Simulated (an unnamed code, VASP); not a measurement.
# Te2Mo: VASP beside the unnamed code

One calculation is typed for both programs; each brings its own data sets. How far apart do they land? The structure shown is the end of the unnamed-code relaxation below.

Method: plane waves, with VASP 6.6.1 beside it; PBE, in the unnamed code.

## Step 1: Starting point

The cell holds 36 atoms: 12 Mo and 24 Te. Cell: a = 12.317 Å, b = 12.317 Å, c = 34.400 Å, α = 90.0°, β = 90.0°, γ = 120.0°. It derives from Te2Mo. Vacuum lies along c.

## Step 2: unnamed code: relaxation, PBE

The unnamed code runs on its PAW soft_1 files.

This run makes the geometry at which the two programs are then compared.

Input file input.yaml:

```yaml
crystal:
  lattice:
    - [10.65, 6.1487803669, 0.0]
    - [-10.65, 6.1487803669, 0.0]
    - [0.0, 0.0, 34.4]
  atoms:
    - { symbol: Mo, position: [0.8333333333, 0.0, 0.5] }
    - { symbol: Mo, position: [0.0, 0.3333333333, 0.5] }
    - { symbol: Mo, position: [0.1666666667, 0.6666666667, 0.5] }
    - { symbol: Mo, position: [0.3333333333, 0.0, 0.5] }
    - { symbol: Mo, position: [0.5, 0.3333333333, 0.5] }
    - { symbol: Mo, position: [0.6666666667, 0.6666666667, 0.5] }
    - { symbol: Mo, position: [0.0, 0.8333333333, 0.5] }
    - { symbol: Mo, position: [0.1666666667, 0.1666666667, 0.5] }
    - { symbol: Mo, position: [0.3333333333, 0.5, 0.5] }
    - { symbol: Mo, position: [0.5, 0.8333333333, 0.5] }
    - { symbol: Mo, position: [0.6666666667, 0.1666666667, 0.5] }
    - { symbol: Mo, position: [0.8333333333, 0.5, 0.5] }
    - { symbol: Te, position: [0.8333333333, 0.8333333333, 0.552616279] }
    - { symbol: Te, position: [0.0, 0.1666666667, 0.552616279] }
    - { symbol: Te, position: [0.1666666667, 0.5, 0.552616279] }
    - { symbol: Te, position: [0.3333333333, 0.8333333333, 0.552616279] }
    - { symbol: Te, position: [0.5, 0.1666666667, 0.552616279] }
    - { symbol: Te, position: [0.6666666667, 0.5, 0.552616279] }
    - { symbol: Te, position: [0.0, 0.6666666667, 0.552616279] }
    - { symbol: Te, position: [0.1666666667, 0.0, 0.552616279] }
    - { symbol: Te, position: [0.3333333333, 0.3333333333, 0.552616279] }
    - { symbol: Te, position: [0.5, 0.6666666667, 0.552616279] }
    - { symbol: Te, position: [0.6666666667, 0.0, 0.552616279] }
    - { symbol: Te, position: [0.8333333333, 0.3333333333, 0.552616279] }
    - { symbol: Te, position: [0.8333333333, 0.8333333333, 0.447383721] }
    - { symbol: Te, position: [0.0, 0.1666666667, 0.447383721] }
    - { symbol: Te, position: [0.1666666667, 0.5, 0.447383721] }
    - { symbol: Te, position: [0.3333333333, 0.8333333333, 0.447383721] }
    - { symbol: Te, position: [0.5, 0.1666666667, 0.447383721] }
    - { symbol: Te, position: [0.6666666667, 0.5, 0.447383721] }
    - { symbol: Te, position: [0.0, 0.6666666667, 0.447383721] }
    - { symbol: Te, position: [0.1666666667, 0.0, 0.447383721] }
    - { symbol: Te, position: [0.3333333333, 0.3333333333, 0.447383721] }
    - { symbol: Te, position: [0.5, 0.6666666667, 0.447383721] }
    - { symbol: Te, position: [0.6666666667, 0.0, 0.447383721] }
    - { symbol: Te, position: [0.8333333333, 0.3333333333, 0.447383721] }
  periodic: [true, true, false]
kpoints:
  mp_grid: { grid: [3, 3, 1] }
hamiltonian:
  xc: pbe
  pseudopotentials: { kind: paw, paw: { folder: soft_1 } }
scf:
  occupations: { method: fermi_dirac, width: 0.02 }
relax:
  f_tol: 0.02
  max_steps: 100
  cell: {}
```

Run with:

```sh
> dft run input.yaml --threads 2 --pin off --max-ram 73728MiB --backend cuda --events-out ev --progress --plain --runs-dir out --devices 1 --max-vram 13GiB
```

Numbers of over 12 decimals in the logs are rounded to 6 here.

What it wrote:

```text
GPUs: using 1 of 1 available (devices: 1).
Engine: dft, x86_64-unknown-linux-gnu
Pseudopotentials: kind: paw
Pseudopotential: Mo, paw, valence charge 14, recommended cutoff 420 eV (normal), soft_1/Mo.paw
Pseudopotential: Te, paw, valence charge 16, recommended cutoff 420 eV (normal), soft_1/Te.paw
Functional definition: PBE
  parameter kappa = 0.804
  parameter beta = 0.066725
  exchange = pbe_x(kappa = kappa, mu = beta*pi^2/3)
  correlation = pbe_c(beta = beta)
GPU FFT provider: cuFFT
GPU libraries: cuBLAS 13.8.2, cuFFT 12.4.0, cuSOLVER 12.3.4
Crystal: 36 atoms, lattice volume = 4505.334 Å³
Basis set: ecut = 420 eV, 88153 PW (Γ), exchange–correlation on 180×180×480 points (8 copies of the dense FFT grid, shifted against one another)
Bands: 332, of which v1, the nominal top of the filled ones, is band 276 counted from 1 (275 counted from 0)
Symmetry: 144 space group operations
Space group: P-6m2 (ITA 187), of the structure as read, at distance tolerance 1.7e-4 Å
k-points: 3 of 9 (time reversal used)
Non-local potential: Mo, projectors of the file, l = 0: 3, l = 1: 2, l = 2: 2, l = 3: 1
Non-local potential: Te, projectors of the file, l = 0: 2, l = 1: 2, l = 2: 2, l = 3: 1
PAW form: soft (Blöchl's): semilocal exchange-correlation on the pseudo side does not see the compensation charge
PAW one-centre angular grid: Mo, 590 points (default); XC on 64 Gauss nodes
PAW one-centre angular grid: Te, 590 points (default); XC on 64 Gauss nodes
Initial density: superposition of atomic densities (neutral atoms: chi_scale 0, normalization atom)
Initial wavefunctions: pseudopotential atomic-orbital guess
GPU buffer pool allocated for 1944000 grid points (all kernels)
GPU transforms: local potential and band sums: pruned to the plane-wave sphere, on 81×81×240
Functional: x = pbe(κ = 0.804, μ = 0.219515), c = pbe(β = 0.066725)
SCF iter   1: F=—  HF=-227011.426597 eV  |F-HF|=—  |Δ(HF+E_count)|=         —  Δρ=2.25e-2  dr2=3.16e1  ethr=3.10e-3  ⟨swp⟩=11.7  Hψ=5381  notcnv=0  defer=22
preconditioner: auto → Resta (q_TF=auto, 1.923 Å⁻¹)  ε∞=2.2  [insulator: Δε(μ)=1.121 eV  Ē_g=7.370 eV  σ=0.020 eV  W_gap=1.00  n_scr=560 (ndim 8)  ℏωp=8.1 eV  f_vac=0.766  D(μ)=0.00/eV (n_scr^D=0)  ε∞_Penn≈2.2  vacuum switching on, ρ_ref=3.9e-3 e/Å³]
SCF iter   2: F=—  HF=-227007.892653 eV  |F-HF|=—  |Δ(HF+E_count)|=    3.53e0  Δρ=1.58e-2  dr2=4.07e1  ethr=3.10e-3  ⟨swp⟩=4.3  Hψ=2332  notcnv=0  defer=137
SCF iter   3: F=—  HF=-227004.494469 eV  |F-HF|=—  |Δ(HF+E_count)|=    3.40e0  Δρ=9.77e-3  dr2=7.58e0  ethr=3.10e-3  ⟨swp⟩=4.3  Hψ=2040  notcnv=0  defer=137
SCF iter   4: F=—  HF=-227003.586829 eV  |F-HF|=—  |Δ(HF+E_count)|=   9.08e-1  Δρ=3.64e-3  dr2=6.76e-1  ethr=1.37e-3  ⟨swp⟩=3.3  Hψ=1474  notcnv=0  defer=135
SCF iter   5: F=—  HF=-227003.477580 eV  |F-HF|=—  |Δ(HF+E_count)|=   1.09e-1  Δρ=7.63e-4  dr2=2.88e-2  ethr=1.22e-4  ⟨swp⟩=3.3  Hψ=1445  notcnv=0  defer=135
SCF iter   6: F=—  HF=-227003.473445 eV  |F-HF|=—  |Δ(HF+E_count)|=   4.14e-3  Δρ=1.69e-4  dr2=2.35e-3  ethr=5.22e-6  ⟨swp⟩=4.0  Hψ=2078  notcnv=0  defer=135
SCF iter   7: F=—  HF=-227003.470412 eV  |F-HF|=—  |Δ(HF+E_count)|=   3.03e-3  Δρ=2.85e-5  dr2=9.99e-5  ethr=4.26e-7  ⟨swp⟩=3.7  Hψ=1525  notcnv=0  defer=135
SCF iter   8: F=—  HF=-227003.473717 eV  |F-HF|=—  |Δ(HF+E_count)|=   3.31e-3  Δρ=5.68e-6  dr2=1.56e-6  ethr=1.81e-8  ⟨swp⟩=3.3  Hψ=1820  notcnv=0  defer=135
SCF iter   9: F=—  HF=-227003.473719 eV  |F-HF|=—  |Δ(HF+E_count)|=   1.61e-6  Δρ=1.26e-6  dr2=1.11e-7  ethr=2.83e-10  ⟨swp⟩=3.7  Hψ=2039  notcnv=0  defer=135
SCF iter  10: F=-227003.473719 eV  HF=-227003.473719 eV  |F-HF|=3.20e-9  |Δ(HF+E_count)|=   3.09e-8  Δρ=3.04e-7  dr2=9.00e-9  ethr=1.81e-11  ⟨swp⟩=6.0  Hψ=3486  notcnv=0
SCF 1 converged in 10 iterations: F = -227003.473719 eV  dr2 = 9.00e-9
  greatest PAW one-centre occupation: 0.999 electrons in one spin orbital (limit 2), on the Mo atom at site 11 (counted from 0), in its partial waves of l = 0
relax step   1: F+E_penalty+E_count = -227003.47371905 eV  Δ(F+E_penalty+E_count) = +0.000e0 eV  max|allowed force component| = 3.183e-3 eV/Å  Δτ_max = 0.0000 Å  P = +0.139 N/m  Ω = 4505.334 Å³  fix = [c, alpha, beta]  reactions: c +0.000 N/m  (10 SCF iters, dr2 threshold 1.00e-7 eV, accepted)
GPU FFT provider: cuFFT
GPU libraries: cuBLAS 13.8.2, cuFFT 12.4.0, cuSOLVER 12.3.4
Crystal: 36 atoms, lattice volume = 4536.282 Å³
Basis set: ecut = 420 eV, 88729 PW (Γ), exchange–correlation on 180×180×480 points (8 copies of the dense FFT grid, shifted against one another)
Initial density: handed on by an earlier stage of this run
Initial wavefunctions: those handed on with the density
GPU buffer pool allocated for 1944000 grid points (all kernels)
GPU transforms: local potential and band sums: pruned to the plane-wave sphere, on 81×81×240
iter 1 solved again at ethr=6.21e-7 eV; its pass at ethr=3.10e-3 eV (dr2=3.43e-3 eV) is discarded
[...]
k-point 2: bands = [... 272 lower, -5.1615, -5.1615, -5.1615, -5.1615, -3.4307, -3.4307, -3.4307, -3.4307, ... 52 higher]
  ° read free of the cell's end (the report's vacuum.weakly_bound_levels)
--- Relaxed structure (3 steps of the walk, 2 accepted, 1 SCFs on fresh bases) ---
  F+E_penalty+E_count = -227003.47518957 eV   max|allowed force component| = 1.273e-2 eV/Å   (the final SCF, on the basis selected at the relaxed cell)
  cell:  # Å, volume = 4519.4055 Å³
    - [10.666618, 6.158375, 0]
    - [-10.666618, 6.158375, 0]
    - [0, 0, 34.4]
  atoms:
    - { symbol: Mo, position: [0.833333, 0, 0.5] }
    - { symbol: Mo, position: [-2.7755575615628914e-17, 0.333333, 0.5] }
    - { symbol: Mo, position: [0.166667, 0.666667, 0.5] }
    - { symbol: Mo, position: [0.333333, -2.7755575615628914e-17, 0.5] }
    - { symbol: Mo, position: [0.5, 0.333333, 0.5] }
    - { symbol: Mo, position: [0.666667, 0.666667, 0.5] }
    - { symbol: Mo, position: [0, 0.833333, 0.5] }
    - { symbol: Mo, position: [0.166667, 0.166667, 0.5] }
    - { symbol: Mo, position: [0.333333, 0.5, 0.5] }
    - { symbol: Mo, position: [0.500000, 0.833333, 0.5] }
    - { symbol: Mo, position: [0.666667, 0.166667, 0.5] }
    - { symbol: Mo, position: [0.833333, 0.500000, 0.5] }
    - { symbol: Te, position: [0.833333, 0.833333, 0.552577] }
    - { symbol: Te, position: [0, 0.166667, 0.552577] }
    - { symbol: Te, position: [0.166667, 0.500000, 0.552577] }
    - { symbol: Te, position: [0.333333, 0.833333, 0.552577] }
    - { symbol: Te, position: [0.500000, 0.166667, 0.552577] }
    - { symbol: Te, position: [0.666667, 0.500000, 0.552577] }
    - { symbol: Te, position: [-5.551115123125783e-17, 0.666667, 0.552577] }
    - { symbol: Te, position: [0.166667, 0, 0.552577] }
    - { symbol: Te, position: [0.333333, 0.333333, 0.552577] }
    - { symbol: Te, position: [0.500000, 0.666667, 0.552577] }
    - { symbol: Te, position: [0.666667, -5.551115123125783e-17, 0.552577] }
    - { symbol: Te, position: [0.833333, 0.333333, 0.552577] }
    - { symbol: Te, position: [0.833333, 0.833333, 0.447423] }
    - { symbol: Te, position: [0, 0.166667, 0.447423] }
    - { symbol: Te, position: [0.166667, 0.500000, 0.447423] }
    - { symbol: Te, position: [0.333333, 0.833333, 0.447423] }
    - { symbol: Te, position: [0.500000, 0.166667, 0.447423] }
    - { symbol: Te, position: [0.666667, 0.500000, 0.447423] }
    - { symbol: Te, position: [-5.551115123125783e-17, 0.666667, 0.447423] }
    - { symbol: Te, position: [0.166667, 0, 0.447423] }
    - { symbol: Te, position: [0.333333, 0.333333, 0.447423] }
    - { symbol: Te, position: [0.500000, 0.666667, 0.447423] }
    - { symbol: Te, position: [0.666667, -5.551115123125783e-17, 0.447423] }
    - { symbol: Te, position: [0.833333, 0.333333, 0.447423] }
```

Elapsed: 40 s, on 1 × NVIDIA H100 80GB HBM3 (shared by up to 6 runs) with 2 threads of AMD EPYC 7R13 (Zen 3), shared host; peak memory 2.3 GiB.

The column dr2 measures how far the density is from self-consistency, as an energy; F and HF (Harris–Foulkes) agree once it is small.

## Step 3: VASP: single point, PBE

The same cell, functional, mesh and smearing now go to VASP, with its own data sets.

Lines of VASP's logs that name or quote its potential files are left out.

Input file INCAR:

```
SYSTEM = Te2Mo
PREC = Accurate
ENCUT = 400
EDIFF = 1E-06
NELM = 120
ISMEAR = -1
SIGMA = 0.02
LREAL = Auto
ALGO = Normal
GGA = PE
NBANDS = 184
LASPH = .TRUE.
LORBIT = 11
LWAVE = .FALSE.
LCHARG = .FALSE.
ISIF = 2
LDIPOL = .TRUE.
IDIPOL = 3
DIPOL = 0.5 0.5 0.5
LVHAR = .TRUE.
GGA_COMPAT = .FALSE.
EFERMI = MIDGAP
NELMDL = -8
KPAR = 2
```

Input file POSCAR:

```
Te2Mo
1.0
   10.6666181516      6.1583748612      0.0000000000
  -10.6666181516      6.1583748612      0.0000000000
    0.0000000000      0.0000000000     34.4000000000
Mo Te
12 24
Direct
    0.8333333333      0.0000000000      0.5000000000
    0.0000000000      0.3333333333      0.5000000000
    0.1666666667      0.6666666667      0.5000000000
    0.3333333333      0.0000000000      0.5000000000
    0.5000000000      0.3333333333      0.5000000000
    0.6666666667      0.6666666667      0.5000000000
    0.0000000000      0.8333333333      0.5000000000
    0.1666666667      0.1666666667      0.5000000000
    0.3333333333      0.5000000000      0.5000000000
    0.5000000000      0.8333333333      0.5000000000
    0.6666666667      0.1666666667      0.5000000000
    0.8333333333      0.5000000000      0.5000000000
    0.8333333333      0.8333333333      0.5525774430
    0.0000000000      0.1666666667      0.5525774430
    0.1666666667      0.5000000000      0.5525774430
    0.3333333333      0.8333333333      0.5525774430
    0.5000000000      0.1666666667      0.5525774430
    0.6666666667      0.5000000000      0.5525774430
    0.0000000000      0.6666666667      0.5525774430
    0.1666666667      0.0000000000      0.5525774430
    0.3333333333      0.3333333333      0.5525774430
    0.5000000000      0.6666666667      0.5525774430
    0.6666666667      0.0000000000      0.5525774430
    0.8333333333      0.3333333333      0.5525774430
    0.8333333333      0.8333333333      0.4474225570
    0.0000000000      0.1666666667      0.4474225570
    0.1666666667      0.5000000000      0.4474225570
    0.3333333333      0.8333333333      0.4474225570
    0.5000000000      0.1666666667      0.4474225570
    0.6666666667      0.5000000000      0.4474225570
    0.0000000000      0.6666666667      0.4474225570
    0.1666666667      0.0000000000      0.4474225570
    0.3333333333      0.3333333333      0.4474225570
    0.5000000000      0.6666666667      0.4474225570
    0.6666666667      0.0000000000      0.4474225570
    0.8333333333      0.3333333333      0.4474225570
```

Input file KPOINTS:

```
Automatic mesh
0
Gamma
3 3 1
0 0 0
```

The projector-augmented-wave data sets are Mo_sv and Te (PBE family, release 64).

Run with:

```sh
> mpirun -np 4 vasp_std
```

What it wrote:

```text
[banner, memory and clock lines left out]
running    4 mpi-ranks, on    1 nodes
[...]
LDA part: xc-table for (Slater+PW92), standard interpolation
 POSCAR, INCAR and KPOINTS ok, starting setup
[...]
entering main loop
       N       E                     dE             d eps       ncg     rms          rms(c)
DAV:   1     0.237536004898E+04    0.23754E+04   -0.11999E+05  1408   0.997E+02
DAV:   2     0.839827219519E+02   -0.22914E+04   -0.22451E+04  1520   0.244E+02
DAV:   3    -0.205072014355E+03   -0.28905E+03   -0.28594E+03  1320   0.780E+01
DAV:   4    -0.223657132577E+03   -0.18585E+02   -0.18310E+02  1472   0.184E+01
[...]
DAV:  26    -0.216281742434E+03   -0.11965E-04   -0.10229E-08   736   0.466E-04    0.553E-04
DAV:  27    -0.216281746665E+03   -0.42319E-05    0.11096E-07   688   0.345E-04    0.239E-04
DAV:  28    -0.216281747072E+03   -0.40639E-06    0.21280E-07   624   0.161E-04
   1 F= -.21628175E+03 E0= -.21628175E+03  d E =-.101681E-11
```

Hardware: 4 MPI ranks of AMD EPYC 7R43 (Zen 3), shared host.

OUTCAR, selected parts (step 3):

```text
  Total       -1.5099135     -1.5099135     -1.1421101      0.0000000     -0.0000000      0.0000000
  in kB       -0.5352804     -0.5352804     -0.4048902      0.0000000     -0.0000000      0.0000000
  external PRESSURE =      -0.4918170 kB  Pullay stress =       0.0000000 kB

 POSITION                                       TOTAL-FORCE (eV/Angst)
 -----------------------------------------------------------------------------------
      8.88885      5.13198     17.20000        -0.000000      0.000000     -0.000000
     -3.55554      2.05279     17.20000        -0.000000     -0.000000     -0.000000
     -5.33331      5.13198     17.20000        -0.000000      0.000000     -0.000000
      3.55554      2.05279     17.20000        -0.000000     -0.000000     -0.000000
      1.77777      5.13198     17.20000        -0.000000     -0.000000     -0.000000
      0.00000      8.21117     17.20000        -0.000000     -0.000000     -0.000000
     -8.88885      5.13198     17.20000        -0.000000      0.000000     -0.000000
      0.00000      2.05279     17.20000         0.000000     -0.000000     -0.000000
     -1.77777      5.13198     17.20000        -0.000000     -0.000000     -0.000000
     -3.55554      8.21117     17.20000        -0.000000      0.000000     -0.000000
      5.33331      5.13198     17.20000        -0.000000     -0.000000     -0.000000
      3.55554      8.21117     17.20000        -0.000000      0.000000     -0.000000
      0.00000     10.26396     19.00866         0.000000      0.000000      0.001423
     -1.77777      1.02640     19.00866         0.000000      0.000000      0.001423
[...]
-----------------------------------------------------------------------------------
    total drift:                               -0.000000     -0.000041      0.000001

  FREE ENERGIE OF THE ION-ELECTRON SYSTEM (eV)
  ---------------------------------------------------
  free  energy   TOTEN  =      -216.2817470719 eV

  energy  without entropy=     -216.2817470719  energy(sigma->0) =     -216.28174707

[... 3 further parts left out ...]
[key lines of the parts left out:]
E-fermi :  -1.7805
```

## Step 4: Side by side

Known differences besides the potentials themselves: the unnamed code cuts the interaction across the vacuum, VASP repeats the sheet with a dipole correction (LDIPOL); the data sets hold 552 valence electrons in the unnamed code (on its PAW soft_1 files) and 312 in VASP; the cutoff is 420 eV in the unnamed code and 400 eV in VASP (PREC = Accurate, projectors in real space). Total energies have different zeros and are not compared.

Compared:

| quantity | unnamed code | VASP | difference |
| --- | --- | --- | --- |
| gap on the k mesh (eV) | 1.078 | 1.077 | +0.001 |

The largest component of a force difference here is 14 meV/Å. A gap on the mesh is an upper bound, since the band edges may lie between its points. Where the cell holds vacuum, a pressure given here is an average over it and none of the material.

## Step 5: Outcome

```yaml
difference_in_gap_on_the_k_mesh_single_point_pbe: 9.7e-4 eV
r_m_s_force_difference_single_point_pbe: 6.7 meV/Å
```

What this shows: The r.m.s. force difference is 6.7 meV/Å (single point, PBE), within the 12 meV/Å picked in this series as the mark of a large difference. The data sets hold unlike numbers of valence electrons (552 in the unnamed code and 312 in VASP), so part of the differences may come from the potentials. How closely two codes agree says nothing of how well the functional describes the real material.

[Lines on the potential files, build, host, timing and source positions are cut from VASP's logs without a mark.]

[Logs are printed without paths, hosts, clocks, repeated set-up lines and the standing remarks that a program may print on its own settings, such as how far it seeks lower states.]

[Hosts, paths, dates, database ids (printed as entryN), source tags and the programs' standing remarks are cut or masked in the printed files.]

[VASP runs that did not converge can be left out without a line of their own.]
